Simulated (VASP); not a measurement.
Calculation: PBE GGA, VASP's PBE PAW potentials (set 64) (plane waves; VASP).

The input files of a VASP run:

**KPOINTS**
```
Automatic mesh
0
Gamma
 8 8 8
```

### POSCAR
```
EuS
1
    0.0000000000     2.9956308081     2.9956308081
    2.9956308081     0.0000000000     2.9956308081
    2.9956308081     2.9956308081     0.0000000000
Eu S
1 1
Direct
  0.0000000000   0.0000000000   0.0000000000
  0.5000000000   0.5000000000   0.5000000000
```

### INCAR
```
NELM = 100   ! most electronic steps
SIGMA = 0.05
LMAXMIX = 6   ! l cut-off of mixed one-centre charges
LWAVE = .FALSE.
ISIF = 2   ! forces and stress, cell fixed
EDIFF = 1E-7
ENCUT = 520   ! plane-wave cut-off (eV)
GGA = PE   ! PBE
LASPH = .TRUE.
ALGO = Normal
LREAL = .FALSE.
PREC = Accurate
ISMEAR = 0
LCHARG = .FALSE.
SYSTEM = EuS
```

POTCAR, in this order: Eu_2 S (PBE.64 set). Program: vasp_std.

Output

### OUTCAR
```
 ion  position               nearest neighbor table
   1  0.000  0.000  0.000-   2 3.00   2 3.00   2 3.00   2 3.00   2 3.00   2 3.00
   2  0.500  0.500  0.500-   1 3.00   1 3.00   1 3.00   1 3.00   1 3.00   1 3.00
  LATTYP: Found a face centered cubic cell.
 ALAT       =     5.9912616162
 Subroutine PRICEL returns:
 Original cell was already a primitive cell.
 Subroutine GETGRP returns: Found 48 space group operations
The static configuration has the point symmetry O_h .
The dynamic configuration has the point symmetry O_h .
 Subroutine INISYM returns: Found 48 space group operations
 Subroutine IBZKPT returns following result:
 Found     29 irreducible k-points:

 Following reciprocal coordinates:
            Coordinates               Weight
  0.000000  0.000000  0.000000      1.000000
  0.125000  0.000000  0.000000      8.000000
  0.250000  0.000000  0.000000      8.000000
  0.375000  0.000000  0.000000      8.000000
  0.500000  0.000000  0.000000      4.000000
  0.125000  0.125000  0.000000      6.000000
  0.250000  0.125000  0.000000     24.000000
  0.375000  0.125000  0.000000     24.000000
  0.500000  0.125000  0.000000     24.000000
 -0.375000  0.125000  0.000000     24.000000
 -0.250000  0.125000  0.000000     24.000000
 -0.125000  0.125000  0.000000     12.000000
  0.250000  0.250000  0.000000      6.000000
  0.375000  0.250000  0.000000     24.000000
  0.500000  0.250000  0.000000     24.000000
 -0.375000  0.250000  0.000000     24.000000
 -0.250000  0.250000  0.000000     12.000000
  0.375000  0.375000  0.000000      6.000000
  0.500000  0.375000  0.000000     24.000000
 -0.375000  0.375000  0.000000     12.000000
  0.500000  0.500000  0.000000      3.000000
  0.375000  0.250000  0.125000     24.000000
  0.500000  0.250000  0.125000     48.000000
 -0.375000  0.250000  0.125000     24.000000
  0.500000  0.375000  0.125000     24.000000
 -0.375000  0.375000  0.125000     48.000000
 -0.250000  0.375000  0.125000     24.000000
 -0.375000  0.500000  0.125000     12.000000
 -0.250000  0.500000  0.250000      6.000000
   k-points           NKPTS =     29   k-points in BZ     NKDIM =     29   number of bands    NBANDS=     11
   number of dos      NEDOS =    301   number of ions     NIONS =      2
   total plane-waves  NPLWV =  32768
   dimension x,y,z NGX =    32 NGY =   32 NGZ =   32
   dimension x,y,z NGXF=    64 NGYF=   64 NGZF=   64
   ions per type =               1   1
   PREC   = accura    normal or accurate (medium, high low for compatibility)
   ISTART =      0    job   : 0-new  1-cont  2-samecut
   ICHARG =      2    charge: 1-file 2-atom 10-const
   ISPIN  =      1    spin polarized calculation?
   LNONCOLLINEAR =      F non collinear calculations
   LSORBIT =      F    spin-orbit coupling
   INIWAV =      1    electr: 0-lowe 1-rand  2-diag
   ENCUT  =  520.0 eV  38.22 Ry    6.18 a.u.   7.88  7.88  7.88*2*pi/ulx,y,z
   NELM   =    100;   NELMIN=  2; NELMDL= -5     # of ELM steps
   EDIFF  = 0.1E-06   stopping-criterion for ELM
   LREAL  =      F    real-space projection
   NLSPLINE    = F    spline interpolate recip. space projectors
   LMAXMIX     =    6 max onsite mixed and CHGCAR
   VOSKOWN=      0    Vosko Wilk Nusair interpolation
   EDIFFG = 0.1E-05   stopping-criterion for IOM
   NSW    =      0    number of steps for IOM
   NBLOCK =      1;   KBLOCK =      1    inner block; outer block
   IBRION =     -1    ionic relax: 0-MD 1-quasi-New 2-CG
   NFREE  =      0    steps in history (QN), initial steepest desc. (CG)
   ISIF   =      2    stress and relaxation
   ISYM   =      2    0-nonsym 1-usesym 2-fastsym
   TEIN   =    0.0    initial temperature
   TEBEG  =    0.0;   TEEND  =   0.0 temperature during run
   SMASS  =  -3.00    Nose mass-parameter (am)
...
```

OSZICAR:
```
       N       E                     dE             d eps       ncg     rms          rms(c)
DAV:   1     0.726134349116E+02    0.72613E+02   -0.58519E+03   654   0.110E+03
DAV:   2    -0.419547097581E+01   -0.76809E+02   -0.72602E+02   937   0.294E+02
DAV:   3    -0.107936290921E+02   -0.65982E+01   -0.64914E+01  1020   0.665E+01
DAV:   4    -0.109092991861E+02   -0.11567E+00   -0.11540E+00  1009   0.779E+00
DAV:   5    -0.109111005848E+02   -0.18014E-02   -0.18000E-02  1064   0.956E-01    0.120E+01
DAV:   6    -0.105890987042E+02    0.32200E+00   -0.97833E-01  1025   0.565E+00    0.858E+00
DAV:   7    -0.106023434572E+02   -0.13245E-01   -0.16073E-01  1092   0.263E+00    0.329E+00
DAV:   8    -0.106077825377E+02   -0.54391E-02   -0.19533E-02   902   0.974E-01    0.163E-01
DAV:   9    -0.106082285275E+02   -0.44599E-03   -0.93374E-04   937   0.280E-01    0.135E-01
DAV:  10    -0.106085873105E+02   -0.35878E-03   -0.60132E-04   861   0.169E-01    0.785E-02
DAV:  11    -0.106085679252E+02    0.19385E-04   -0.12759E-04  1052   0.727E-02    0.206E-02
DAV:  12    -0.106085686476E+02   -0.72241E-06   -0.34853E-06   878   0.161E-02    0.135E-02
DAV:  13    -0.106085683892E+02    0.25838E-06   -0.22984E-06  1089   0.108E-02    0.165E-03
DAV:  14    -0.106085685300E+02   -0.14076E-06   -0.13134E-07   620   0.271E-03    0.688E-04
DAV:  15    -0.106085685441E+02   -0.14108E-07   -0.18595E-08   526   0.247E-03
   1 F= -.10608569E+02 E0= -.10608569E+02  d E =-.365247E-11
```

**OUTCAR**
```
------------------------ aborting loop because EDIFF is reached ----------------------------------------
  FORCE on cell =-STRESS in cart. coord.  units (eV):
  Direction    XX          YY          ZZ          XY          YZ          ZX
  --------------------------------------------------------------------------------------
  Total       -0.9962991     -0.9962991     -0.9962991      0.0000000      0.0000000     -0.0000000
  in kB      -29.6896773    -29.6896773    -29.6896773      0.0000000      0.0000000     -0.0000000
  external PRESSURE =     -29.6896773 kB  Pullay stress =       0.0000000 kB
  volume of cell :       53.76
      direct lattice vectors                 reciprocal lattice vectors
     0.000000000  2.995630808  2.995630808    -0.166909754  0.166909754  0.166909754
     2.995630808  0.000000000  2.995630808     0.166909754 -0.166909754  0.166909754
     2.995630808  2.995630808  0.000000000     0.166909754  0.166909754 -0.166909754
  FREE ENERGIE OF THE ION-ELECTRON SYSTEM (eV)
  ---------------------------------------------------
  free  energy   TOTEN  =       -10.6085685441 eV

  energy  without entropy=      -10.6085685441  energy(sigma->0) =      -10.60856854
```
(Selected blocks of OUTCAR.)

OUTCAR:
```
 val. band max:        1.5972744037   @ k =   0.0000   0.0000   0.0000

 cond. band min:       3.7530516609   @ k =   0.5000   0.5000   0.0000


 Fermi energy:         1.8072017049

 k-point     1 :       0.0000    0.0000    0.0000
  band No.  band energies     occupation
      1     -14.6217      2.00000
      2     -14.6217      2.00000
      3     -14.6217      2.00000
      4      -9.3054      2.00000
      5       1.5973      2.00000
      6       1.5973      2.00000
      7       1.5973      2.00000
      8       5.2088      0.00000
      9       5.7006      0.00000
     10       5.7006      0.00000
     11       5.7006      0.00000

 k-point     2 :       0.1250    0.0000    0.0000
  band No.  band energies     occupation
      1     -14.6867      2.00000
      2     -14.6256      2.00000
      3     -14.6256      2.00000
      4      -9.1782      2.00000
      5       1.0148      2.00000
      6       1.3567      2.00000
      7       1.3567      2.00000
      8       5.6052      0.00000
      9       5.9622      0.00000
     10       5.9622      0.00000
     11       6.0515      0.00000

 k-point     3 :       0.2500    0.0000    0.0000
  band No.  band energies     occupation
      1     -14.8348      2.00000
      2     -14.6350      2.00000
      3     -14.6350      2.00000
      4      -8.8709      2.00000
      5       0.0069      2.00000
      6       0.8879      2.00000
      7       0.8879      2.00000
      8       5.8503      0.00000
      9       6.6766      0.00000
     10       6.6766      0.00000
     11       7.4158      0.00000

 k-point     4 :       0.3750    0.0000    0.0000
  band No.  band energies     occupation
      1     -14.9721      2.00000
      2     -14.6443      2.00000
      3     -14.6443      2.00000
      4      -8.5592      2.00000
      5      -0.7748      2.00000
      6       0.5137      2.00000
      7       0.5137      2.00000
      8       6.4500      0.00000
      9       7.7061      0.00000
...
```

The 4f electrons are frozen in the core of the lanthanide potential, so 4f levels, which can set the real gap, and their magnetism are missing.

The compound is EuS in the rock salt structure. This cell is one point of a volume scan, at 1.06 of the reference volume.
